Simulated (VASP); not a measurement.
Output of a VASP run:

### OSZICAR
```
...
DAV:   3    -0.118268639597E+02    0.20841E-04   -0.86570E-05  1480   0.715E-02    0.990E-03
DAV:   4    -0.118268630484E+02    0.91128E-06   -0.12232E-05  1388   0.235E-02    0.493E-03
DAV:   5    -0.118268624142E+02    0.63424E-06   -0.10436E-06   752   0.664E-03
   6 F= 0.12067110E+02 E0= 0.12067354E+02  d E =-.346092E-02
       N       E                     dE             d eps       ncg     rms          rms(c)
DAV:   1    -0.118205649754E+02    0.62981E-02   -0.12975E-02  1248   0.812E-01    0.226E-02
DAV:   2    -0.118205907590E+02   -0.25784E-04   -0.54516E-04  1404   0.182E-01    0.996E-03
DAV:   3    -0.118205864149E+02    0.43442E-05   -0.16799E-05  1476   0.315E-02    0.443E-03
DAV:   4    -0.118205861212E+02    0.29372E-06   -0.23553E-06  1192   0.103E-02
   7 F= 0.12066742E+02 E0= 0.12066989E+02  d E =-.382883E-02
       N       E                     dE             d eps       ncg     rms          rms(c)
DAV:   1    -0.118988620165E+02   -0.78276E-01   -0.66909E-03  1248   0.535E-01    0.671E-02
DAV:   2    -0.118986923246E+02    0.16969E-03   -0.27414E-04  1412   0.116E-01    0.404E-02
DAV:   3    -0.118986280859E+02    0.64239E-04   -0.18483E-04  1260   0.703E-02    0.111E-02
DAV:   4    -0.118986269606E+02    0.11253E-05   -0.46808E-06  1376   0.170E-02    0.972E-03
DAV:   5    -0.118986250873E+02    0.18733E-05   -0.33201E-07   656   0.458E-03    0.929E-04
DAV:   6    -0.118986249953E+02    0.91936E-07   -0.12379E-07   604   0.260E-03
   8 F= 0.12066562E+02 E0= 0.12066807E+02  d E =-.180458E-03
       N       E                     dE             d eps       ncg     rms          rms(c)
DAV:   1    -0.118681746260E+02    0.30450E-01   -0.10267E-03  1256   0.210E-01    0.261E-02
DAV:   2    -0.118681503618E+02    0.24264E-04   -0.41993E-05  1404   0.454E-02    0.157E-02
DAV:   3    -0.118681432391E+02    0.71228E-05   -0.28131E-05  1252   0.274E-02    0.439E-03
DAV:   4    -0.118681432973E+02   -0.58206E-07   -0.65763E-07   696   0.661E-03
   9 F= 0.12066433E+02 E0= 0.12066679E+02  d E =-.309090E-03
       N       E                     dE             d eps       ncg     rms          rms(c)
DAV:   1    -0.118438895060E+02    0.24254E-01   -0.21577E-03  1228   0.353E-01    0.209E-02
DAV:   2    -0.118438745717E+02    0.14934E-04   -0.94892E-05  1420   0.718E-02    0.137E-02
DAV:   3    -0.118438697537E+02    0.48180E-05   -0.15466E-05  1344   0.220E-02    0.317E-03
DAV:   4    -0.118438698327E+02   -0.79027E-07   -0.76309E-07   696   0.650E-03
  10 F= 0.12066196E+02 E0= 0.12066429E+02  d E =-.236588E-03
       N       E                     dE             d eps       ncg     rms          rms(c)
DAV:   1    -0.118416502509E+02    0.22195E-02   -0.17074E-05  1240   0.320E-02    0.204E-03
DAV:   2    -0.118416502356E+02    0.15250E-07   -0.71303E-07   716   0.649E-03
  11 F= 0.12066194E+02 E0= 0.12066425E+02  d E =-.238900E-03
       N       E                     dE             d eps       ncg     rms          rms(c)
DAV:   1    -0.118408620459E+02    0.78820E-03   -0.22580E-03  1416   0.315E-01    0.279E-02
DAV:   2    -0.118408191018E+02    0.42944E-04   -0.13052E-04  1400   0.846E-02    0.153E-02
DAV:   3    -0.118408037946E+02    0.15307E-04   -0.35399E-05  1496   0.359E-02    0.411E-03
DAV:   4    -0.118408033248E+02    0.46977E-06   -0.46796E-06  1312   0.145E-02
  12 F= 0.12066009E+02 E0= 0.12066222E+02  d E =-.184738E-03
```

File OUTCAR:
```
------------------------ aborting loop because EDIFF is reached ----------------------------------------
  FORCE on cell =-STRESS in cart. coord.  units (eV):
  Direction    XX          YY          ZZ          XY          YZ          ZX
  --------------------------------------------------------------------------------------
  Total       23.8956539     23.8959111     23.9968529      0.0000000      0.0000000      0.0000000
  in kB      449.7899575    449.7947989    451.6948351      0.0000000      0.0000000      0.0000000
  external PRESSURE =       0.4265305 kB  Pullay stress =     450.0000000 kB
  volume of cell :       85.12
      direct lattice vectors                 reciprocal lattice vectors
     1.987826854 -3.443035639 -0.000000000     0.251530961 -0.145220687  0.000000000
     1.987826854  3.443035639 -0.000000000     0.251530961  0.145220687 -0.000000000
    -0.000000000  0.000000000  6.218271492     0.000000000 -0.000000000  0.160816394
 POSITION                                       TOTAL-FORCE (eV/Angst)
 -----------------------------------------------------------------------------------
     -0.00000      0.00000      6.21827        -0.000000     -0.000000      0.000000
      1.98783      1.14768      3.89263        -0.000000     -0.000000     -0.000482
      1.98783     -1.14768      2.32564        -0.000000      0.000000      0.000482
      1.98783      1.14768      1.29202         0.000000     -0.000000     -0.004535
      1.98783     -1.14768      4.92625         0.000000      0.000000      0.004535
 -----------------------------------------------------------------------------------
    total drift:                                0.000000      0.000000     -0.000000
  FREE ENERGIE OF THE ION-ELECTRON SYSTEM (eV)
  ---------------------------------------------------
  free  energy   TOTEN  =       -11.8408033248 eV

  energy  without entropy=      -11.8401663588  energy(sigma->0) =      -11.84059100
  enthalpy is  TOTEN    =        12.0660093245 eV   P V=       23.9068126494

 reached required accuracy - stopping structural energy minimisation
```
(Selected blocks of OUTCAR.)

POSCAR:
```
Mg3Sb2
1
    2.0467459052    -3.5450712017     0.0000000000
    2.0467459052     3.5450712017     0.0000000000
    0.0000000000     0.0000000000     6.3883076090
Mg Sb
3 2
Direct
  0.0000000000   0.0000000000   0.0000000000
  0.3333330000   0.6666670000   0.6278532263
  0.6666670000   0.3333330000   0.3721467737
  0.3333330000   0.6666670000   0.2102114546
  0.6666670000   0.3333330000   0.7897885454
```

Question: Write an INCAR and KPOINTS that could have produced this output.

Answer: One answer among several that fit: the input of the run itself, PBEsol GGA, plane waves, VASP's PBE PAW potentials (set 64).

**KPOINTS**
```
Automatic mesh
0
Gamma
9 9 5
0 0 0
```

**INCAR**
```
! general
SYSTEM   =  Mg3Sb2
PREC     =  Accurate
ENCUT    =  500
LREAL    =  .False.
LASPH    =  .True.

! electronic loop
EDIFF    =  1E-6
NELM     =  100
ALGO     =  Normal
LMAXMIX  =  4

! smearing
ISMEAR   =  1
SIGMA    =  0.1

! functional
GGA      =  PS

! ions
IBRION   =  2
NSW      =  40
ISIF     =  3
EDIFFG   =  -0.02
PSTRESS  =  450

! output
LWAVE    =  .False.
LCHARG   =  .False.
```

POTCAR, in this order: Mg Sb (PBE.64 set). Program: vasp_std.

Energy and stress use the plane-wave basis of the starting cell.

The compound is Mg3Sb2 in the a-la2o3 structure. This run relaxes it under an external pressure of 45 GPa. Symmetry was kept, so distortions that lower it aren't found.
